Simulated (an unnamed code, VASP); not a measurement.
# PbS2: VASP beside the unnamed code

Wanted: the spread between two codes on one cell, functional and k mesh. The cell is generated by rule, not measured, and may not be a known phase. The cell is taken from a series of runs on this material, whose earlier steps may have relaxed, scaled, displaced or heated it; both programs get it as it stands.

Main program and level: unnamed code; plane waves, with VASP 6.6.1 beside it; LDA.

The structure was built from a prototype and need not be the compound's stable phase.

**1. Set-up**

It takes space group Fm-3m (No. 225, cubic). Conventional cell: a = 6.594 Å, b = 6.594 Å, c = 6.594 Å, α = 90.00°, β = 90.00°, γ = 90.00°. Nearest to Pb lie 8 S at 2.86 Å. Nearest to S lie 4 Pb at 2.86 Å. Farther neighbours and most contacts between anions are not listed.

**2. The unnamed code: relaxation of cell and atoms, LDA**

The unnamed code runs on its default PAW (the set named soft_2) files.

The relaxed volume is the usual yardstick between codes: in a stiff, nearly cubic crystal its relative difference is about their pressure difference at one cell divided by the bulk modulus.

File input.yaml:

```yaml
crystal:
  lattice:
    - [0.0, 3.2971730781, 3.2971730781]
    - [3.2971730781, 0.0, 3.2971730781]
    - [3.2971730781, 3.2971730781, 0.0]
  atoms:
    - { symbol: Pb, position: [0.0, 0.0, 0.0] }
    - { symbol: S, position: [0.25, 0.25, 0.25] }
    - { symbol: S, position: [0.75, 0.75, 0.75] }
kpoints:
  mp_grid: { grid: [10, 10, 10] }
hamiltonian:
  xc: lda
scf:
  occupations: { method: gaussian, width: 0.1 }
output:
  forces: true
  stress: true
  eigenvalues: true
relax:
  adjacent_minimum: "off"
  f_tol: 0.003
  max_steps: 80
  cell: { stress_tol: 0.03 }
```

Started as:

```console
> dft run input.yaml --threads 4 --pin off --max-ram 8192MiB --backend cpu --events-out ev --progress --plain --runs-dir out
```

Numbers of over 12 decimals in the logs are rounded to 6 here.

What it wrote:

```text
Engine: dft, aarch64-unknown-linux-gnu
Pseudopotentials: kind: paw
Pseudopotential: Pb, paw, valence charge 14, recommended cutoff 420 eV (normal), Pb.paw
Pseudopotential: S, paw, valence charge 6, recommended cutoff 420 eV (normal), S.paw
Functional definition: SPW92
  exchange = slater_x
  correlation = pw_c
Crystal: 3 atoms, lattice volume = 71.689 Å³
Basis set: ecut = 420 eV, 1411 PW (Γ)
Bands: 17, of which v1, the nominal top of the filled ones, is band 13 counted from 1 (12 counted from 0)
Symmetry: 48 space group operations
Space group: Fm-3m (ITA 225), of the structure as read, at distance tolerance 4.2e-5 Å
k-points: 47 of 1000
Non-local potential: Pb, projectors of the file, l = 0: 2, l = 1: 2, l = 2: 2, l = 3: 2
Non-local potential: S, projectors of the file, l = 0: 2, l = 1: 2, l = 2: 2
PAW form: soft (Blöchl's): semilocal exchange-correlation on the pseudo side does not see the compensation charge
PAW frozen core: Pb, regenerated for the run's functional, and the local potential with it (the file was generated under x = pbe(κ = 0.804, μ = 0.219515), c = pbe(β = 0.066725))
PAW frozen core: S, regenerated for the run's functional, and the local potential with it (the file was generated under x = pbe(κ = 0.804, μ = 0.219515), c = pbe(β = 0.066725))
PAW one-centre angular grid: Pb, 590 points (default); XC on 64 Gauss nodes
PAW one-centre angular grid: S, 110 points (default); XC on 64 Gauss nodes
Initial density: superposition of atomic densities (neutral atoms: chi_scale 0, normalization atom), corrected by the library's trained network
Initial wavefunctions: pseudopotential atomic-orbital guess
Functional: x = slater, c = lda
SCF iter   1: F=—  HF=-13340.652183 eV  |F-HF|=—  |Δ(HF+E_count)|=         —  Δρ=8.19e-3  dr2=5.05e-2  ethr=1.77e-3  ⟨swp⟩=7.1  Hψ=4533  notcnv=0
preconditioner: auto → LDOS  [metal: Δε(μ)=0.037 eV  Ē_g=13.050 eV  σ=0.100 eV  W_gap=0.20  n_scr=14 (ndim 8)  ℏωp=22.4 eV  f_vac=0.045  D(μ)=3.93/eV (n_scr^D=26)  β→1.0]
SCF iter   2: F=—  HF=-13340.638831 eV  |F-HF|=—  |Δ(HF+E_count)|=   1.34e-2  Δρ=2.78e-3  dr2=1.23e-2  ethr=1.94e-4  ⟨swp⟩=1.0  Hψ=1188  notcnv=0
SCF iter   3: F=—  HF=-13340.634950 eV  |F-HF|=—  |Δ(HF+E_count)|=   3.88e-3  Δρ=1.93e-3  dr2=1.47e-3  ethr=4.73e-5  ⟨swp⟩=2.0  Hψ=1552  notcnv=0
SCF iter   4: F=—  HF=-13340.634488 eV  |F-HF|=—  |Δ(HF+E_count)|=   4.62e-4  Δρ=1.54e-4  dr2=1.45e-5  ethr=5.67e-6  ⟨swp⟩=2.0  Hψ=1175  notcnv=0
SCF iter   5: F=—  HF=-13340.634483 eV  |F-HF|=—  |Δ(HF+E_count)|=   4.50e-6  Δρ=4.98e-5  dr2=9.85e-7  ethr=5.59e-8  ⟨swp⟩=2.0  Hψ=1414  notcnv=0
SCF iter   6: F=-13340.634483 eV  HF=-13340.634483 eV  |F-HF|=9.11e-9  |Δ(HF+E_count)|=   2.34e-7  Δρ=8.31e-6  dr2=3.36e-8  ethr=3.85e-10  ⟨swp⟩=6.5  Hψ=4095  notcnv=0
SCF 1 converged in 6 iterations: F = -13340.634483 eV  dr2 = 3.36e-8
  greatest PAW one-centre occupation: 0.982 electrons in one spin orbital (limit 2), on the Pb atom at site 0 (counted from 0), in its partial waves of l = 2
relax step   1: F+E_penalty+E_count = -13340.63448296 eV  Δ(F+E_penalty+E_count) = +0.000e0 eV  max|allowed force component| = 4.934e-17 eV/Å  Δτ_max = 0.0000 Å  P = -0.220 GPa  Ω = 71.689 Å³  (6 SCF iters, dr2 threshold 1.00e-7 eV, accepted)
[...]
relax step   2: F+E_penalty+E_count = -13340.63466881 eV  Δ(F+E_penalty+E_count) = -1.858e-4 eV  max|allowed force component| = 1.542e-16 eV/Å  Δτ_max = 0.0000 Å  P = +0.098 GPa  Ω = 71.300 Å³  energy of the carried Pulay correction = +3.581e-5 eV  (4 SCF iters, dr2 threshold 1.21e-7 eV, accepted)
[...]
relax step   3: F+E_penalty+E_count = -13340.63469426 eV  Δ(F+E_penalty+E_count) = -2.545e-5 eV  max|allowed force component| = 1.974e-16 eV/Å  Δτ_max = 0.0000 Å  P = -0.001 GPa  Ω = 71.420 Å³  energy of the carried Pulay correction = +2.477e-5 eV  (3 SCF iters, dr2 threshold 2.42e-8 eV, accepted)
[...]
relax step   4: F+E_penalty+E_count = -13340.63466853 eV  Δ(F+E_penalty+E_count) = +2.573e-5 eV  max|allowed force component| = 1.727e-16 eV/Å  Δτ_max = 0.0000 Å  P = -0.001 GPa  Ω = 71.420 Å³  stress off target by 8.65e-4 GPa  SCF on the basis re-selected at this cell (its energy is not comparable with the rows above)  (5 SCF iters)
basis re-selected at this cell: Δ(F+E_penalty+E_count) = +2.573e-5 eV, ΔP = -0.000 GPa vs the last step (what re-selecting the basis moved, of the pressure what is left beyond the Pulay correction that the steps carried, after the strain that the cell walked since its last selection, with what the two solves' SCF thresholds leave and, on support functions, any second-order correction that the steps lacked; it is no m [...]
SCF converged after 5 iterations
Free energy (F): -13340.634669 eV
Harris-Foulkes:  -13340.634669 eV  (|F-HF|=3.64e-12)
Internal energy: -13340.616075 eV  (E = F + TS)
E sigma→0 (E₀):  -13340.625372 eV
Entropy (-TS):   -0.018594 eV (-6.198 meV/atom)
Fermi energy:    6.850947 eV
--- Per-component energies (eV) ---
  E_band       = -66.090695
  E_kinetic    = 501.067082
  E_local      = -1438.307430  (includes V_loc(G=0)·N_el)
  E_nonlocal   = 414.918402
  E_hartree    = 555.825173
  E_xc         = -409.792725
  E_vxc        = -306.591400  (∫ρ·V_xc dr)
  E_paw        = -11240.973100  (= ΣΔE_a)
  E_vpaw       = -348.827745  (= ΣTr[D̂ρ^β])
  E_aug_tail   = 0.000049  (compensation charges beyond the density's cutoff)
  E_ewald      = -1723.582207
  E_core_change = 0.228681  (= ΣΔE_core)
  E_smearing   = -0.018594  (= −TS)
  E_closure    = -0.000000  (closes the sum)
  Σ components = -13340.634669   (vs F -13340.634669, Δ=0.00e0)
--- Forces (eV/Å), atoms counted from 1 ---
  atom   1  Pb    -0.00000000     0.00000000    -0.00000000
  atom   2  S     -0.00000000    -0.00000000    -0.00000000
  atom   3  S      0.00000000     0.00000000     0.00000000
  max |Σ_I F_I| component: 3.70e-17 eV/Å
--- Stress (GPa, compression-positive) ---
       -0.000865      -0.000000      -0.000000
       -0.000000      -0.000865      -0.000000
       -0.000000      -0.000000      -0.000865
  P = ⅓ Tr σ = -0.0009 GPa (-0.009 kbar)
--- Band table (eV; the first three rows and the last of 47) ---
  k-point 0: bands = [... 9 lower, 4.4604, 4.4604, 5.6530, 5.6530, 5.6530, 9.3964, 9.3964, 9.3964]
  k-point 1: bands = [... 9 lower, 4.3949, 4.3949, 5.6153, 5.6153, 6.1997, 9.5253, 9.5551, 9.5551]
  k-point 2: bands = [... 9 lower, 4.2446, 4.2446, 5.5011, 5.5011, 6.9214, 10.0119, 10.0119, 10.1219]
  k-point 46: bands = [... 9 lower, 3.7443, 5.0207, 6.4475, 7.1376, 7.2970, 11.4075, 11.9501, 12.6410]
--- Relaxed structure (3 steps of the walk, 3 accepted, 1 SCFs on fresh bases) ---
  F+E_penalty+E_count = -13340.63466853 eV   max|allowed force component| = 1.727e-16 eV/Å   (the final SCF, on the basis selected at the relaxed cell)
  cell:  # Å, volume = 71.4198 Å³
    - [0, 3.293035, 3.293035]
    - [3.293035, 0, 3.293035]
    - [3.293035, 3.293035, 0]
  atoms:
    - { symbol: Pb, position: [0, 0, 0] }
    - { symbol: S, position: [0.250000, 0.250000, 0.250000] }
    - { symbol: S, position: [0.750000, 0.750000, 0.750000] }
```

Elapsed: 6.6 s, on 4 threads of Arm Neoverse N1, shared host; peak memory 0.46 GiB.

The column dr2 measures how far the density is from self-consistency, as an energy; F and HF (Harris–Foulkes) agree once it is small.

**3. VASP: relaxation of cell and atoms, LDA**

The same cell, functional (in two slightly different forms), mesh and smearing now go to VASP, with its own data sets.

Lines of VASP's logs that name or quote its potential files are left out.

File INCAR:

```
ALGO = Normal
EDIFF = 1E-6
EDIFFG = -0.003
ENCUT = 600
IBRION = 2
ISIF = 3
ISMEAR = 0
LASPH = True
LCHARG = False
LREAL = False
LWAVE = False
NELM = 60
NSW = 100
PREC = Accurate
SIGMA = 0.1
```

File POSCAR:

```
PbS2
1.0
    0.0000000000      3.2971730781      3.2971730781
    3.2971730781      0.0000000000      3.2971730781
    3.2971730781      3.2971730781      0.0000000000
Pb S
1 2
Direct
    0.0000000000      0.0000000000      0.0000000000
    0.2500000000      0.2500000000      0.2500000000
    0.7500000000      0.7500000000      0.7500000000
```

File KPOINTS:

```
k-points
0
Gamma
  10 10 10
```

The projector-augmented-wave data sets are Pb_d and S (LDA family, release 64).

Started as:

```console
> mpirun -np 1 vasp_std > vasp.out
```

What it wrote:

```text
[banner, memory and clock lines left out]
POSCAR found type information on POSCAR PbS
 POSCAR found :  2 types and       3 ions
 LDA part: xc-table for (Slater(with rela. corr.)+CA(PZ))
 , standard interpolation
 POSCAR, INCAR and KPOINTS ok, starting setup
 FFT: planning ... GRIDC
 FFT: planning ... GRID_SOFT
 FFT: planning ... GRID
 WAVECAR not read
 entering main loop
N       E                     dE             d eps       ncg     rms          rms(c)
DAV:   1     0.226460799137E+03    0.22646E+03   -0.13436E+04  1598   0.171E+03
DAV:   2     0.857688244129E+01   -0.21788E+03   -0.21363E+03  1714   0.382E+02
DAV:   3    -0.124426987961E+02   -0.21020E+02   -0.20761E+02  2168   0.119E+02
DAV:   4    -0.131000869424E+02   -0.65739E+00   -0.65015E+00  1929   0.223E+01
DAV:   5    -0.131222712061E+02   -0.22184E-01   -0.22152E-01  2363   0.443E+00    0.634E+00
DAV:   6    -0.128484341267E+02    0.27384E+00   -0.82197E-01  2466   0.104E+01    0.411E+00
DAV:   7    -0.128390534059E+02    0.93807E-02   -0.85574E-02  1892   0.196E+00    0.176E+00
DAV:   8    -0.128365493866E+02    0.25040E-02   -0.79816E-03  2069   0.124E+00    0.999E-02
DAV:   9    -0.128365141133E+02    0.35273E-04   -0.43917E-04  2206   0.290E-01    0.567E-02
DAV:  10    -0.128365368231E+02   -0.22710E-04   -0.80912E-05  1916   0.108E-01    0.145E-02
DAV:  11    -0.128365367259E+02    0.97255E-07   -0.27538E-05  2019   0.793E-02    0.114E-02
DAV:  12    -0.128365366755E+02    0.50350E-07   -0.25408E-06  1546   0.155E-02
   1 F= -.12836537E+02 E0= -.12827333E+02  d E =-.128365E+02
[...]
2 F= -.12836700E+02 E0= -.12827625E+02  d E =-.163799E-03
[...]
3 F= -.12836718E+02 E0= -.12827615E+02  d E =-.181163E-03
       N       E                     dE             d eps       ncg     rms          rms(c)
DAV:   1    -0.128367587175E+02   -0.41036E-04   -0.13660E-03  2117   0.627E-01    0.379E-02
DAV:   2    -0.128367227339E+02    0.35984E-04   -0.78567E-05  2039   0.166E-01    0.132E-02
DAV:   3    -0.128367161280E+02    0.66059E-05   -0.29653E-05  2065   0.907E-02    0.342E-03
DAV:   4    -0.128367161555E+02   -0.27555E-07   -0.70615E-07   816   0.948E-03
   4 F= -.12836716E+02 E0= -.12827601E+02  d E =-.179480E-03
[... lines that VASP prints between these steps are left out, but for these:]
 ZBRENT: interpolating
 reached required accuracy - stopping structural energy minimisation
```

Parts of OUTCAR (step 3):

```text
 ion  position               nearest neighbor table
   1  0.000  0.000  0.000-   3 2.86   3 2.86   3 2.86   2 2.86   3 2.86   2 2.86   2 2.86   2 2.86

   2  0.250  0.250  0.250-   1 2.86   1 2.86   1 2.86   1 2.86
   3  0.750  0.750  0.750-   1 2.86   1 2.86   1 2.86   1 2.86

----------------------------------------------------------------------------------------

  volume of cell :      71.6894

  direct lattice vectors                    reciprocal lattice vectors
     0.000000000  3.297173078  3.297173078    -0.151645057  0.151645057  0.151645057
     3.297173078  0.000000000  3.297173078     0.151645057 -0.151645057  0.151645057
     3.297173078  3.297173078  0.000000000     0.151645057  0.151645057 -0.151645057

 Following reciprocal coordinates:
            Coordinates               Weight
  0.000000  0.000000  0.000000      1.000000
  0.100000  0.000000  0.000000      8.000000
  0.200000  0.000000  0.000000      8.000000
  0.300000  0.000000  0.000000      8.000000
  0.400000  0.000000  0.000000      8.000000
  0.500000  0.000000  0.000000      4.000000
  0.100000  0.100000  0.000000      6.000000
  0.200000  0.100000  0.000000     24.000000
  0.300000  0.100000  0.000000     24.000000
  0.400000  0.100000  0.000000     24.000000
  0.500000  0.100000  0.000000     24.000000
 -0.400000  0.100000  0.000000     24.000000
 -0.300000  0.100000  0.000000     24.000000
 -0.200000  0.100000  0.000000     24.000000
 -0.100000  0.100000  0.000000     12.000000
  0.200000  0.200000  0.000000      6.000000
  0.300000  0.200000  0.000000     24.000000
  0.400000  0.200000  0.000000     24.000000
  0.500000  0.200000  0.000000     24.000000
 -0.400000  0.200000  0.000000     24.000000
 -0.300000  0.200000  0.000000     24.000000
 -0.200000  0.200000  0.000000     12.000000
  0.300000  0.300000  0.000000      6.000000
  0.400000  0.300000  0.000000     24.000000
 [... further k-points ...]
[...]
6      -8.2089      2.00000
      7      -6.4866      2.00000
      8      -2.1590      2.00000
      9       1.5702      2.00000
     10       1.8884      2.00000
     11       2.0245      2.00000
     12       2.9276      2.00000
     13       3.7878      2.00000
     14       5.1676      0.00000
     15       8.5469      0.00000
     16       9.1201      0.00000
     17       9.6517      0.00000

 k-point    14 :      -0.2000    0.1000    0.0000
  band No.  band energies     occupation
      1     -11.5373      2.00000
      2     -11.4957      2.00000
      3     -11.4935      2.00000
      4     -11.4235      2.00000
      5     -11.4199      2.00000
      6      -8.6220      2.00000
      7      -6.1764      2.00000
      8      -1.4995      2.00000
      9       1.7029      2.00000
     10       1.8522      2.00000
     11       2.3985      2.00000
     12       2.8136      2.00000
     13       3.9433      2.00000
     14       4.8170      0.04183
     15       7.8908      0.00000
     16       8.1721      0.00000
     17       8.7052      0.00000

 k-point    15 :      -0.1000    0.1000    0.0000
  band No.  band energies     occupation
      1     -11.5202      2.00000
      2     -11.4992      2.00000
      3     -11.4982      2.00000
      4     -11.4233      2.00000
      5     -11.4211      2.00000
      6      -8.8969      2.00000
      7      -6.0141      2.00000
      8      -0.7241      2.00000
      9       1.8954      2.00000
     10       1.9288      2.00000
     11       2.4451      2.00000
     12       3.0286      2.00000
     13       3.8987      2.00000
     14       4.3249      2.00000
     15       7.4773      0.00000
     16       7.4909      0.00000
     17       7.9415      0.00000

 k-point    16 :       0.2000    0.2000    0.0000
  band No.  band energies     occupation
      1     -11.5435      2.00000
      2     -11.4888      2.00000
      3     -11.4888      2.00000
      4     -11.4270      2.00000
      5     -11.4178      2.00000
      6      -8.7082      2.00000
      7      -6.0648      2.00000
      8      -1.4053      2.00000
      9       1.3065      2.00000
     10       1.3065      2.00000
     11       3.1117      2.00000
     12       3.8693      2.00000
     13       4.1244      2.00000
     14       4.1244      2.00000
     15       7.0178      0.00000
     16       8.5587      0.00000
     17       8.5587      0.00000

 [... further k-points ...]

------------------------ aborting loop because EDIFF is reached ----------------------------------------

  FORCE on cell =-STRESS in cart. coord.  units (eV):
  Direction    XX          YY          ZZ          XY          YZ          ZX
  --------------------------------------------------------------------------------------
  augment    87.72605    87.72605    87.72605    -0.00001    -0.00001    -0.00001
  -------------------------------------------------------------------------------------
  Total       -0.0035010     -0.0035010     -0.0035010      0.0000000      0.0000000     -0.0000000
  in kB       -0.0785060     -0.0785060     -0.0785060      0.0000000      0.0000000     -0.0000000
  external PRESSURE =      -0.0785060 kB  Pullay stress =       0.0000000 kB

 VOLUME and BASIS-vectors are now :
 -----------------------------------------------------------------------------
  energy-cutoff  :      600.00
  volume of cell :       71.45
      direct lattice vectors                 reciprocal lattice vectors
     0.000000000  3.293505050  3.293505050    -0.151813947  0.151813947  0.151813947
     3.293505050  0.000000000  3.293505050     0.151813947 -0.151813947  0.151813947
     3.293505050  3.293505050  0.000000000     0.151813947  0.151813947 -0.151813947

 POSITION                                       TOTAL-FORCE (eV/Angst)
 -----------------------------------------------------------------------------------
      0.00000      0.00000      0.00000         0.000000      0.000000     -0.000000
      1.64675      1.64675      1.64675        -0.000000     -0.000000     -0.000000
      4.94026      4.94026      4.94026         0.000000     -0.000000      0.000000
 -----------------------------------------------------------------------------------
    total drift:                               -0.000000      0.000000      0.000000

  FREE ENERGIE OF THE ION-ELECTRON SYSTEM (eV)
  ---------------------------------------------------
  free  energy   TOTEN  =       -12.8367161555 eV

  energy  without entropy=      -12.8184860849  energy(sigma->0) =      -12.82760112

 reached required accuracy - stopping structural energy minimisation

[... 8 further parts left out ...]
```

**4. Differences**

Known differences besides the potentials themselves: the two LDA forms differ slightly; the cutoff is 420 eV in the unnamed code and 600 eV in VASP; VASP's log shows a relativistic correction to its local exchange, the unnamed code's none; the unnamed code adds a Pulay correction to the stress that steers its cell, VASP none. Total energies have different zeros and are not compared.

The two programs side by side:

```
                                         quantity  unnamed  VASP  difference
                                      volume (Å³)   71.42  71.45     -0.04 %
edge a after relaxation, in the typed setting (Å)   4.657  4.658     -0.01 %
```

**5. Summary of results**

- difference in volume (relaxation of cell and atoms, LDA): -0.043 %

In words: The difference in volume is -0.043 % (relaxation of cell and atoms, LDA), within the 1.2 % picked in this series as the mark of a large difference, as far as the stopping tolerances let one tell. How closely two codes agree says nothing of how well the functional describes the real material.

[Lines on the potential files, build, host, timing and source positions are cut from VASP's logs without a mark.]

[Logs are printed without paths, hosts, clocks, repeated set-up lines and the standing remarks that a program may print on its own settings, such as how far it seeks lower states.]

[Hosts, paths, dates, database ids (printed as entryN), source tags and the programs' standing remarks are cut or masked in the printed files.]

[VASP runs that did not converge can be left out without a line of their own.]
